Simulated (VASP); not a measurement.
Computed with PBE GGA with spin-orbit coupling, VASP's PBE PAW potentials (set 64) (plane waves; VASP 6.6.1).

A VASP calculation is set up with these files.

**KPOINTS**
```
Automatic mesh
0
Gamma
16 16 12
0 0 0
```

**POSCAR**
```
CuAu
1
    2.7802880000     0.0000000000     0.0000000000
    0.0000000000     2.7802880000     0.0000000000
    0.0000000000     0.0000000000     3.4931440000
Cu Au
1 1
Direct
  0.5000000000   0.5000000000   0.5000000000
  0.0000000000   0.0000000000   0.0000000000
```

### INCAR
```
LMAXMIX  =  6   # l cut-off of mixed one-centre charges
NELM  =  100
LASPH  =  .TRUE.   # aspherical one-centre terms
LNONCOLLINEAR  =  .TRUE.
EDIFF  =  1E-6
GGA_COMPAT  =  .FALSE.
ISIF  =  2
LCHARG  =  .FALSE.
LSORBIT  =  .TRUE.
PREC  =  Accurate
ISMEAR  =  0
ENCUT  =  300
GGA  =  PE
SYSTEM  =  CuAu
ALGO  =  Normal
MAGMOM  =  0.0 0.0 0.0 0.0 0.0 0.0
LORBIT  =  11
SIGMA  =  0.136   # width (eV)
LREAL  =  .FALSE.   # projection in real space or not
LWAVE  =  .FALSE.
```

POTCAR, in this order: Cu Au (PBE.64 set). Program: vasp_ncl.

The resulting files:

File OUTCAR:
```
 ion  position               nearest neighbor table
   1  0.500  0.500  0.500-   2 2.63   2 2.63   2 2.63   2 2.63   2 2.63   2 2.63   2 2.63   2 2.63
  LATTYP: Found a simple tetragonal cell.
 ALAT       =     2.7802880000
 C/A-ratio  =     1.2563964596
 Subroutine PRICEL returns:
 Original cell was already a primitive cell.
 Subroutine GETGRP returns: Found 16 space group operations
The static configuration has the point symmetry D_4h.
The dynamic configuration has the point symmetry D_4h.
The overall configuration has the point symmetry D_4h.
 Subroutine INISYM returns: Found 16 space group operations
 Subroutine IBZKPT returns following result:
 Found    315 irreducible k-points:

 Following reciprocal coordinates:
            Coordinates               Weight
  0.000000  0.000000  0.000000      1.000000
  0.062500  0.000000  0.000000      4.000000
  0.125000  0.000000  0.000000      4.000000
  0.187500  0.000000  0.000000      4.000000
  0.250000  0.000000  0.000000      4.000000
  0.312500  0.000000  0.000000      4.000000
  0.375000  0.000000  0.000000      4.000000
  0.437500  0.000000  0.000000      4.000000
  0.500000  0.000000  0.000000      2.000000
  0.062500  0.062500  0.000000      4.000000
  0.125000  0.062500  0.000000      8.000000
  0.187500  0.062500  0.000000      8.000000
  0.250000  0.062500  0.000000      8.000000
  0.312500  0.062500  0.000000      8.000000
  0.375000  0.062500  0.000000      8.000000
  0.437500  0.062500  0.000000      8.000000
  0.500000  0.062500  0.000000      4.000000
  0.125000  0.125000  0.000000      4.000000
  0.187500  0.125000  0.000000      8.000000
  0.250000  0.125000  0.000000      8.000000
  0.312500  0.125000  0.000000      8.000000
  0.375000  0.125000  0.000000      8.000000
  0.437500  0.125000  0.000000      8.000000
...
```

### OSZICAR
```
       N       E                     dE             d eps       ncg     rms          rms(c)
DAV:   1     0.143949984976E+03    0.14395E+03   -0.72130E+03 20274   0.138E+03
DAV:   2     0.115593565480E+01   -0.14279E+03   -0.13340E+03 19602   0.322E+02
DAV:   3    -0.805933321643E+01   -0.92153E+01   -0.88372E+01 22050   0.101E+02
DAV:   4    -0.823964415537E+01   -0.18031E+00   -0.18010E+00 23512   0.141E+01
DAV:   5    -0.824567813609E+01   -0.60340E-02   -0.60336E-02 25864   0.225E+00    0.146E+01
DAV:   6    -0.760983043520E+01    0.63585E+00   -0.64649E+00 23864   0.793E+01    0.641E+00
DAV:   7    -0.733293066509E+01    0.27690E+00   -0.27594E+00 23364   0.862E+01    0.709E+00
DAV:   8    -0.723436597250E+01    0.98565E-01   -0.35634E-01 26750   0.183E+01    0.327E+00
DAV:   9    -0.722604484542E+01    0.83211E-02   -0.44310E-02 29988   0.571E+00    0.610E-01
DAV:  10    -0.722500381317E+01    0.10410E-02   -0.63175E-03 28370   0.137E+00    0.101E-01
DAV:  11    -0.722497429506E+01    0.29518E-04   -0.51167E-04 29438   0.390E-01    0.661E-02
DAV:  12    -0.722497694384E+01   -0.26488E-05   -0.10031E-04 27696   0.167E-01    0.567E-02
DAV:  13    -0.722497068205E+01    0.62618E-05   -0.57175E-06 24450   0.745E-02    0.134E-02
DAV:  14    -0.722497005617E+01    0.62589E-06   -0.17333E-06 14118   0.213E-02
   1 F= -.72249701E+01 E0= -.72224924E+01  d E =-.495530E-02  mag=    -0.0000    -0.0000     0.0000
```

### OUTCAR
```
------------------------ aborting loop because EDIFF is reached ----------------------------------------
  FORCE on cell =-STRESS in cart. coord.  units (eV):
  Direction    XX          YY          ZZ          XY          YZ          ZX
  --------------------------------------------------------------------------------------
  Total        2.8722627      2.8722627      2.9255110      0.0000000     -0.0000000     -0.0000000
  in kB      170.4271091    170.4271091    173.5866262      0.0000000     -0.0000000     -0.0000000
  external PRESSURE =     171.4802815 kB  Pullay stress =       0.0000000 kB
  volume of cell :       27.00
      direct lattice vectors                 reciprocal lattice vectors
     2.780288000  0.000000000  0.000000000     0.359674969  0.000000000  0.000000000
     0.000000000  2.780288000  0.000000000     0.000000000  0.359674969  0.000000000
     0.000000000  0.000000000  3.493144000     0.000000000  0.000000000  0.286275058
 POSITION                                       TOTAL-FORCE (eV/Angst)
 -----------------------------------------------------------------------------------
      1.39014      1.39014      1.74657         0.000000      0.000000      0.000000
      0.00000      0.00000      0.00000         0.000000      0.000000      0.000000
 -----------------------------------------------------------------------------------
    total drift:                                0.000000      0.000000     -0.000000
  FREE ENERGIE OF THE ION-ELECTRON SYSTEM (eV)
  ---------------------------------------------------
  free  energy   TOTEN  =        -7.2249700562 eV

  energy  without entropy=       -7.2200147526  energy(sigma->0) =       -7.22249240

 total charge

# of ion       s       p       d       tot
------------------------------------------
    1        0.405   0.378   9.231  10.014
    2        0.636   0.500   8.692   9.828
--------------------------------------------------
tot          1.041   0.879  17.922  19.842

 magnetization (x)

# of ion       s       p       d       tot
------------------------------------------
    1       -0.000  -0.000   0.000   0.000
    2        0.000   0.000   0.000   0.000
--------------------------------------------------
tot         -0.000   0.000   0.000   0.000

 magnetization (y)

# of ion       s       p       d       tot
------------------------------------------
    1        0.000   0.000  -0.000  -0.000
    2       -0.000   0.000   0.000   0.000
--------------------------------------------------
tot         -0.000   0.000  -0.000   0.000

 magnetization (z)

# of ion       s       p       d       tot
------------------------------------------
    1       -0.000  -0.000   0.000  -0.000
    2       -0.000  -0.000   0.000  -0.000
--------------------------------------------------
tot         -0.000  -0.000   0.000  -0.000

 Ion:    1  E_soc:     -0.0156710

 Ion:    2  E_soc:     -0.6285741
```
(Selected blocks of OUTCAR.)

At this cut-off the stress carries a Pulay error, which pulls relaxed volumes low.

The structure is a computed database's CuAu entry with its cell scaled to a compressed volume, which is the main reason for the large positive pressure; how it stands against other phases isn't given here. The cell was not relaxed at this level. The run is one of a series of settings (GGA_COMPAT = .FALSE., LNONCOLLINEAR = .TRUE., LSORBIT = .TRUE., MAGMOM = 0.0 0.0 0.0 0.0 0.0 0.0, program vasp_ncl against the base run), some of them coarse on purpose.
